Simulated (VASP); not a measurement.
Calculation: PBE GGA, VASP's PBE PAW potentials (set 64) (plane waves; VASP 6.6.1).

Input for VASP

File POSCAR:
```
CdSe
8.7815560
  1.0000000000   0.0000000000   0.0000000000
 -0.2500000000   0.4330126688   0.0000000000
  0.0000000000   0.0000000000   2.4534788596
Cd Se
12 12
Cart
  0.0000000000   0.0000000000   0.0000000000
  0.5000000000   0.0000000000   0.0000000000
  0.0000000000   0.0000000000   1.2267394298
  0.5000000000   0.0000000000   1.2267394298
  0.2500007500   0.1443374119   2.0443612597
  0.7500007500   0.1443374119   2.0443612597
 -0.0000007500   0.2886752569   0.8176218299
  0.4999992500   0.2886752569   0.8176218299
  0.2500007500   0.1443374119   0.4085042301
  0.7500007500   0.1443374119   0.4085042301
 -0.0000007500   0.2886752569   1.6352436599
  0.4999992500   0.2886752569   1.6352436599
  0.0000000000   0.0000000000   2.1458126106
  0.5000000000   0.0000000000   2.1458126106
  0.0000000000   0.0000000000   0.9190731808
  0.5000000000   0.0000000000   0.9190731808
  0.2500007500   0.1443374119   1.7366950107
  0.7500007500   0.1443374119   1.7366950107
 -0.0000007500   0.2886752569   0.5099555810
  0.4999992500   0.2886752569   0.5099555810
  0.2500007500   0.1443374119   0.1018193727
  0.7500007500   0.1443374119   0.1018193727
 -0.0000007500   0.2886752569   1.3285588024
  0.4999992500   0.2886752569   1.3285588024
```

File KPOINTS:
```
Automatic
0
gamma
 2 4 1
0.5 0.5 0.5
```

INCAR:
```
PREC  =  Accurate
NELM  =  100
LASPH  =  .TRUE.   # aspherical one-centre terms
LCHARG  =  .FALSE.
ENCUT  =  300   # plane-wave cut-off (eV)
GGA  =  PE   # PBE
SIGMA  =  0.05   # width (eV)
ALGO  =  Normal   # blocked Davidson
LWAVE  =  .FALSE.
SYSTEM  =  CdSe
ISIF  =  2
ISMEAR  =  -1
EDIFF  =  1E-6   # SCF stop (eV)
LMAXMIX  =  4   # l cut-off of mixed one-centre charges
LREAL  =  Auto   # projection in real space or not
```

POTCAR, in this order: Cd Se (PBE.64 set). Program: vasp_std.

The run wrote:

### OSZICAR
```
       N       E                     dE             d eps       ncg     rms          rms(c)
DAV:   1     0.113557272033E+04    0.11356E+04   -0.76053E+04  1048   0.973E+02
DAV:   2     0.342322202828E+01   -0.11321E+04   -0.11061E+04  1166   0.288E+02
DAV:   3    -0.696126822680E+02   -0.73036E+02   -0.72495E+02  1175   0.697E+01
DAV:   4    -0.706682177564E+02   -0.10555E+01   -0.10521E+01  1160   0.787E+00
DAV:   5    -0.706840410170E+02   -0.15823E-01   -0.15811E-01  1159   0.843E-01    0.204E+01
DAV:   6    -0.662643706550E+02    0.44197E+01   -0.98076E+00  1152   0.118E+01    0.160E+01
DAV:   7    -0.661394924258E+02    0.12488E+00   -0.45479E+00  1102   0.462E+00    0.402E+00
DAV:   8    -0.660500296024E+02    0.89463E-01   -0.67222E-01  1096   0.307E+00    0.102E+00
DAV:   9    -0.660536036411E+02   -0.35740E-02   -0.74692E-02  1096   0.118E+00    0.384E-01
DAV:  10    -0.660538252865E+02   -0.22165E-03   -0.59818E-03  1200   0.376E-01    0.145E-01
DAV:  11    -0.660544514850E+02   -0.62620E-03   -0.10127E-03  1096   0.819E-02    0.636E-02
DAV:  12    -0.660546089056E+02   -0.15742E-03   -0.15964E-04  1104   0.318E-02    0.219E-02
DAV:  13    -0.660546272576E+02   -0.18352E-04   -0.48303E-05  1160   0.235E-02    0.494E-03
DAV:  14    -0.660546301660E+02   -0.29084E-05   -0.70026E-06   928   0.885E-03    0.223E-03
DAV:  15    -0.660546305746E+02   -0.40855E-06   -0.12039E-06   744   0.266E-03
   1 F= -.66054631E+02 E0= -.66054631E+02  d E =-.121225E-07
```

File OUTCAR:
```
------------------------ aborting loop because EDIFF is reached ----------------------------------------
  FORCE on cell =-STRESS in cart. coord.  units (eV):
  Direction    XX          YY          ZZ          XY          YZ          ZX
  --------------------------------------------------------------------------------------
  Total       -0.3323467     -0.7212761     -0.9791484      0.3368228      0.0000000      0.0000000
  in kB       -0.7401242     -1.6062560     -2.1805284      0.7500923      0.0000000      0.0000000
  external PRESSURE =      -1.5089695 kB  Pullay stress =       0.0000000 kB
  volume of cell :      719.44
      direct lattice vectors                 reciprocal lattice vectors
     8.781556000  0.000000000  0.000000000     0.113875035  0.065745787  0.000000000
    -2.195389000  3.802525000  0.000000000     0.000000000  0.262983149  0.000000000
     0.000000000  0.000000000 21.545362000     0.000000000  0.000000000  0.046413701
  FREE ENERGIE OF THE ION-ELECTRON SYSTEM (eV)
  ---------------------------------------------------
  free  energy   TOTEN  =       -66.0546305746 eV

  energy  without entropy=      -66.0546305624  energy(sigma->0) =      -66.05463057
```
(Selected blocks of OUTCAR.)

File OUTCAR:
```
 val. band max:        0.3017023051   @ k =  -0.2500   0.1250   0.5000

 cond. band min:       2.2014093845   @ k =  -0.2500   0.1250   0.5000


 Fermi energy:         1.2553730149

 k-point     1 :       0.2500    0.1250    0.5000
  band No.  band energies     occupation
      1     -11.6755      2.00000
      2     -11.6755      2.00000
      3     -11.5689      2.00000
      4     -11.5689      2.00000
      5     -11.5637      2.00000
      6     -11.5637      2.00000
      7     -11.4883      2.00000
      8     -11.4883      2.00000
      9     -11.4535      2.00000
     10     -11.4535      2.00000
     11     -11.4108      2.00000
     12     -11.4108      2.00000
     13      -7.2195      2.00000
     14      -7.2195      2.00000
     15      -7.2073      2.00000
     16      -7.2073      2.00000
     17      -7.1896      2.00000
     18      -7.1896      2.00000
     19      -7.1812      2.00000
     20      -7.1812      2.00000
     21      -7.1804      2.00000
     22      -7.1804      2.00000
     23      -7.1726      2.00000
     24      -7.1726      2.00000
     25      -7.1513      2.00000
     26      -7.1513      2.00000
     27      -7.1478      2.00000
     28      -7.1478      2.00000
     29      -7.1445      2.00000
     30      -7.1445      2.00000
     31      -7.1419      2.00000
     32      -7.1419      2.00000
     33      -7.1291      2.00000
     34      -7.1291      2.00000
     35      -7.1114      2.00000
     36      -7.1114      2.00000
     37      -7.1034      2.00000
     38      -7.1034      2.00000
     39      -7.0339      2.00000
     40      -7.0339      2.00000
     41      -7.0328      2.00000
     42      -7.0328      2.00000
     43      -7.0022      2.00000
     44      -7.0022      2.00000
     45      -6.9776      2.00000
     46      -6.9776      2.00000
     47      -6.9754      2.00000
     48      -6.9754      2.00000
     49      -6.9650      2.00000
     50      -6.9650      2.00000
     51      -6.9537      2.00000
...
```

At this cut-off the stress carries a Pulay error, which pulls relaxed volumes low. The shifted mesh misses Γ, where CdSe has its band edges, so the band edges printed here give far too wide a gap. The mesh also breaks the hexagonal symmetry, hence the XY stress and the unequal XX and YY.

The structure was generated: CdSe was put into an ordered model structure, which need not be its known phase. The cell was not relaxed at this level. The run is one of a series of settings (against the base run: a 2×1×1 supercell, with the shifted mesh divided to match from 4×4×1 to 2×4×1, and LREAL = Auto), some of them coarse on purpose.
